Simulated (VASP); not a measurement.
A convergence study with VASP on Hf (hcp): a few settings are varied, all else stays as given below, so the limit is that of these other settings. The cell's lengths are 1 % over those of the tabulated start and one atom is moved, so it is off equilibrium.

```yaml
crystal:
  lattice:
    - [1.61095, -2.79025, 0.00000]
    - [1.61095, 2.79025, 0.00000]
    - [0.00000, 0.00000, 5.10050]
  atoms:
    - { symbol: Hf, position: [0.33333, 0.66667, 0.25000] }
    - { symbol: Hf, position: [0.68548, 0.35214, 0.75000] }
```

Calculation: PBE GGA, VASP's PBE PAW potentials (set 64) (plane waves; VASP 6.6.1). The last row used: 900 eV cut-off, 11×11×6 Γ-centred mesh, first-order Methfessel-Paxton smearing of 0.10 eV, potentials Hf_sv.

Energies of different potentials or hybrids have different zeros.

```
setting                    E (eV/atom)  pressure (GPa)  largest force (eV/Å)  plane waves
-------------------------  -----------  --------------  --------------------  -----------
ENCUT = 300, POTCAR Hf_pv      -9.9153           -2.38                 0.131          557
ENCUT = 400, POTCAR Hf_pv      -9.9179           -2.10                 0.131          842
ENCUT = 520, POTCAR Hf_pv      -9.9187           -2.03                 0.131         1254
ENCUT = 700, POTCAR Hf_pv            ?               ?                 0.131         1942
ENCUT = 900, POTCAR Hf_pv      -9.9190           -2.00                 0.131         2836
ENCUT = 300, POTCAR Hf         -9.9480           -3.02                 0.131          557
ENCUT = 400, POTCAR Hf         -9.9475           -2.94                 0.130          842
ENCUT = 520, POTCAR Hf         -9.9477           -2.93                 0.130         1254
ENCUT = 700, POTCAR Hf         -9.9475           -2.92                 0.130         1942
ENCUT = 900, POTCAR Hf         -9.9474           -2.92                 0.130         2836
ENCUT = 300, POTCAR Hf_sv            ?               ?                 0.130          557
ENCUT = 400, POTCAR Hf_sv     -12.7318           -2.56                 0.130          842
ENCUT = 520, POTCAR Hf_sv     -12.7339           -1.95                 0.130         1254
ENCUT = 700, POTCAR Hf_sv     -12.7338           -1.95                 0.130         1942
ENCUT = 900, POTCAR Hf_sv     -12.7338           -1.93                 0.130         2836
```

### Question
Some entries are withheld; supply them.

### Answer

- ENCUT = 700, POTCAR Hf_pv, E (eV/atom): -9.9191
- ENCUT = 700, POTCAR Hf_pv, pressure (GPa): -2.02
- ENCUT = 300, POTCAR Hf_sv, E (eV/atom): -12.7250
- ENCUT = 300, POTCAR Hf_sv, pressure (GPa): -2.37

Left out are rungs that failed or repeat a setting and relaxations that didn't move; long series are thinned to 24 rows.

The compound is Hf in the hcp structure. The cell was not relaxed at this level, it is distorted from the ideal structure.
